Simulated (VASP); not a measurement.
Computed with PBE GGA, VASP's PBE PAW potentials (set 64) (plane waves; VASP).

The input files of a VASP run:

**KPOINTS**
```
Automatic mesh
0
Gamma
8 8 1
0 0 0
```

### INCAR
```
! general
SYSTEM   =  PtAl2(111) slab
PREC     =  Normal
ENCUT    =  400   ! plane-wave cut-off (eV)
LREAL    =  .False.   ! projection in real space or not
LASPH    =  .True.   ! aspherical one-centre terms

! electronic loop
EDIFF    =  1E-6   ! SCF stop (eV)
NELM     =  100
NELMIN   =  4
ALGO     =  Normal   ! blocked Davidson
LMAXMIX  =  6   ! l cut-off of mixed one-centre charges

! smearing
ISMEAR   =  1   ! Methfessel-Paxton
SIGMA    =  0.1   ! width (eV)

! functional
GGA      =  PE

! output
LWAVE    =  .False.
LCHARG   =  .False.
LORBIT   =  11   ! lm-projected
LVHAR    =  .True.

! other
LDIPOL   =  .True.
IDIPOL   =  3
DIPOL    =  0.5 0.5 0.5
```

**POSCAR**
```
PtAl2(111) slab
1
    4.2024604987     0.0000000000     0.0000000000
   -2.1012307521     3.6394375217     0.0000000000
    0.0000000000     0.0000000000    32.2406779299
Al Pt
10 5
Direct
  0.0000000000   0.0000000000   0.2696759104
  0.6666670000   0.3333330000   0.3669909526
  0.3333330000   0.6666670000   0.3135929137
  0.3333330000   0.6666670000   0.4733990282
  0.0000000000   0.0000000000   0.4206645400
  0.0000000000   0.0000000000   0.5793354600
  0.6666670000   0.3333330000   0.5266009718
  0.6666670000   0.3333330000   0.6864070863
  0.3333330000   0.6666670000   0.6330090474
  1.0000000000   0.0000000000   0.7303240896
  0.6666670000   0.3333330000   0.2884242370
  0.3333330000   0.6666670000   0.3930462557
  0.0000000000   0.0000000000   0.5000000000
  0.6666670000   0.3333330000   0.6069537443
  0.3333330000   0.6666670000   0.7115757630
```

POTCAR, in this order: Al Pt (PBE.64 set). Program: vasp_std. Read from the step before: WAVECAR.

Output of the run:

OUTCAR:
```
 ion  position               nearest neighbor table
   1  0.000  0.000  0.270-  11 2.50  11 2.50  11 2.50   3 2.81   3 2.81   3 2.81
   2  0.667  0.333  0.367-  11 2.53  12 2.57  12 2.57  12 2.57   3 2.98   3 2.98   3 2.98   5 2.98
                             5 2.98   5 2.98
   3  0.333  0.667  0.314-  11 2.56  11 2.56  11 2.56  12 2.56   1 2.81   1 2.81   1 2.81   2 2.98
                             2 2.98   2 2.98
   4  0.333  0.667  0.473-  13 2.57  13 2.57  13 2.57  12 2.59   5 2.96   5 2.96   5 2.96   7 2.97
                             7 2.97   7 2.97
   5  0.000  0.000  0.421-  13 2.56  12 2.58  12 2.58  12 2.58   4 2.96   4 2.96   4 2.96   2 2.98
                             2 2.98   2 2.98
   6  0.000  0.000  0.579-  13 2.56  14 2.58  14 2.58  14 2.58   7 2.96   7 2.96   7 2.96   9 2.98
                             9 2.98   9 2.98
   7  0.667  0.333  0.527-  13 2.57  13 2.57  13 2.57  14 2.59   6 2.96   6 2.96   6 2.96   4 2.97
                             4 2.97   4 2.97
   8  0.667  0.333  0.686-  15 2.56  15 2.56  15 2.56  14 2.56  10 2.81  10 2.81  10 2.81   9 2.98
                             9 2.98   9 2.98
   9  0.333  0.667  0.633-  15 2.53  14 2.57  14 2.57  14 2.57   8 2.98   8 2.98   8 2.98   6 2.98
                             6 2.98   6 2.98
  10  0.000  0.000  0.730-  15 2.50  15 2.50  15 2.50   8 2.81   8 2.81   8 2.81
  11  0.667  0.333  0.288-   1 2.50   1 2.50   1 2.50   2 2.53   3 2.56   3 2.56   3 2.56
  12  0.333  0.667  0.393-   3 2.56   2 2.57   2 2.57   2 2.57   5 2.58   5 2.58   5 2.58   4 2.59
  LATTYP: Found a hexagonal cell.
 ALAT       =     4.2024604987
 C/A-ratio  =     7.6718574606
 Subroutine PRICEL returns:
 Original cell was already a primitive cell.
 Subroutine GETGRP returns: Found 12 space group operations
The static configuration has the point symmetry D_3d.
The dynamic configuration has the point symmetry D_3d.
 Subroutine INISYM returns: Found 12 space group operations
 Subroutine IBZKPT returns following result:
 Found     10 irreducible k-points:

 Following reciprocal coordinates:
            Coordinates               Weight
  0.000000  0.000000  0.000000      1.000000
  0.125000  0.000000  0.000000      6.000000
  0.250000  0.000000  0.000000      6.000000
  0.375000  0.000000  0.000000      6.000000
  0.500000  0.000000  0.000000      3.000000
...
```

File OSZICAR:
```
       N       E                     dE             d eps       ncg     rms          rms(c)
DAV:   1    -0.790625831748E+02   -0.79063E+02   -0.29841E-02  1304   0.107E+00    0.260E-01
DAV:   2    -0.791110108398E+02   -0.48428E-01   -0.34758E-01  1352   0.375E+00    0.720E-01
DAV:   3    -0.790532406328E+02    0.57770E-01   -0.18341E-01  1416   0.264E+00    0.410E-02
DAV:   4    -0.790536453945E+02   -0.40476E-03   -0.42230E-03  1144   0.191E-01    0.135E-02
DAV:   5    -0.790536464185E+02   -0.10240E-05   -0.85322E-05  1200   0.489E-02    0.679E-03
DAV:   6    -0.790536477080E+02   -0.12894E-05   -0.77521E-06  1168   0.153E-02    0.468E-03
DAV:   7    -0.790536494178E+02   -0.17098E-05   -0.11719E-06   808   0.449E-03    0.244E-03
DAV:   8    -0.790536502261E+02   -0.80833E-06   -0.37661E-07   744   0.330E-03
   1 F= -.79053650E+02 E0= -.79052626E+02  d E =-.307170E-02
```

### OUTCAR
```
------------------------ aborting loop because EDIFF is reached ----------------------------------------
  FORCE on cell =-STRESS in cart. coord.  units (eV):
  Direction    XX          YY          ZZ          XY          YZ          ZX
  --------------------------------------------------------------------------------------
  Total        2.5816513      2.5816513      0.0399455     -0.0000004     -0.0000000     -0.0000000
  in kB        8.3881482      8.3881481      0.1297886     -0.0000012     -0.0000000     -0.0000000
  external PRESSURE =       5.6353616 kB  Pullay stress =       0.0000000 kB
  volume of cell :      493.11
      direct lattice vectors                 reciprocal lattice vectors
     4.202460499  0.000000000  0.000000000     0.237955836  0.137383900  0.000000000
    -2.101230752  3.639437522  0.000000000     0.000000000  0.274767734  0.000000000
     0.000000000  0.000000000 32.240677930     0.000000000  0.000000000  0.031016718
 POSITION                                       TOTAL-FORCE (eV/Angst)
 -----------------------------------------------------------------------------------
      0.00000      0.00000      8.69453         0.000000      0.000000     -0.001440
      2.10123      1.21314     11.83204         0.000000      0.000000      0.003424
     -0.00000      2.42629     10.11045         0.000000      0.000000     -0.007095
     -0.00000      2.42629     15.26271         0.000000      0.000000      0.022344
      0.00000      0.00000     13.56251        -0.000000      0.000000      0.003042
      0.00000      0.00000     18.67817        -0.000000      0.000000     -0.003042
      2.10123      1.21314     16.97797         0.000000      0.000000     -0.022344
      2.10123      1.21314     22.13023         0.000000     -0.000000      0.007095
     -0.00000      2.42629     20.40864        -0.000000     -0.000000     -0.003424
      0.00000      0.00000     23.54614        -0.000000      0.000000      0.001440
      2.10123      1.21314      9.29899         0.000000      0.000000     -0.007438
     -0.00000      2.42629     12.67208        -0.000000      0.000000      0.002100
      0.00000      0.00000     16.12034         0.000000      0.000000      0.000000
      2.10123      1.21314     19.56860         0.000000     -0.000000     -0.002100
     -0.00000      2.42629     22.94168        -0.000000     -0.000000      0.007438
 -----------------------------------------------------------------------------------
    total drift:                                0.000000     -0.000000      0.000000
  FREE ENERGIE OF THE ION-ELECTRON SYSTEM (eV)
  ---------------------------------------------------
  free  energy   TOTEN  =       -79.0536502261 eV

  energy  without entropy=      -79.0505785263  energy(sigma->0) =      -79.05262633

 total charge

# of ion       s       p       d       tot
------------------------------------------
    1        0.451   0.334   0.000   0.785
    2        0.400   0.353   0.000   0.753
    3        0.403   0.374   0.000   0.777
    4        0.399   0.357   0.000   0.756
    5        0.400   0.355   0.000   0.755
    6        0.400   0.355   0.000   0.755
    7        0.399   0.357   0.000   0.756
    8        0.403   0.374   0.000   0.777
    9        0.400   0.353   0.000   0.753
   10        0.451   0.334   0.000   0.785
   11        0.833   0.665   8.162   9.661
   12        0.829   0.696   8.155   9.680
   13        0.824   0.724   8.142   9.690
   14        0.829   0.696   8.155   9.680
   15        0.833   0.665   8.162   9.661
--------------------------------------------------
tot          8.254   6.993  40.776  56.023
```
(Selected blocks of OUTCAR.)

### OUTCAR
```
 val. band max:        2.2111918819   @ k =   0.3750   0.1250   0.0000

 cond. band min:       2.2393965468   @ k =   0.3750   0.2500   0.0000


 Fermi energy:         2.2162159881

 k-point     1 :       0.0000    0.0000    0.0000
  band No.  band energies     occupation
      1      -7.9022      2.00000
      2      -7.6701      2.00000
      3      -7.1493      2.00000
      4      -6.4903      2.00000
      5      -5.8807      2.00000
      6      -3.7098      2.00000
      7      -3.3722      2.00000
      8      -3.0886      2.00000
      9      -2.8952      2.00000
     10      -2.8365      2.00000
     11      -2.8365      2.00000
     12      -2.8150      2.00000
     13      -2.8150      2.00000
     14      -2.6959      2.00000
     15      -2.6959      2.00000
     16      -2.6061      2.00000
     17      -2.6061      2.00000
     18      -2.5015      2.00000
     19      -2.5015      2.00000
     20      -1.5005      2.00000
     21      -1.5005      2.00000
     22      -1.4855      2.00000
     23      -1.4855      2.00000
     24      -1.4531      2.00000
     25      -1.4148      2.00000
     26      -1.4148      2.00000
     27      -1.2581      2.00000
     28      -1.2581      2.00000
     29      -1.2135      2.00000
     30      -1.2135      2.00000
     31      -1.1982      2.00000
     32      -0.5055      2.00000
     33       0.7069      2.00000
     34       2.2643      0.28102
     35       3.3534     -0.00000
     36       3.3534     -0.00000
     37       3.8677     -0.00000
     38       3.8677     -0.00000
     39       3.9697     -0.00000
     40       4.5601      0.00000
     41       4.5601      0.00000
     42       5.2346      0.00000
     43       5.2418      0.00000
     44       5.2418      0.00000
     45       5.5758      0.00000
     46       5.6841      0.00000
     47       5.7513      0.00000
     48       5.7514      0.00000

 k-point     2 :       0.1250    0.0000    0.0000
  band No.  band energies     occupation
...
```

Unless said otherwise, spin-orbit coupling is left out, though it shifts the bands of the heavy elements here.

The cell is a thin slab with vacuum, built from PtAl2 (fluorite): (111) face.
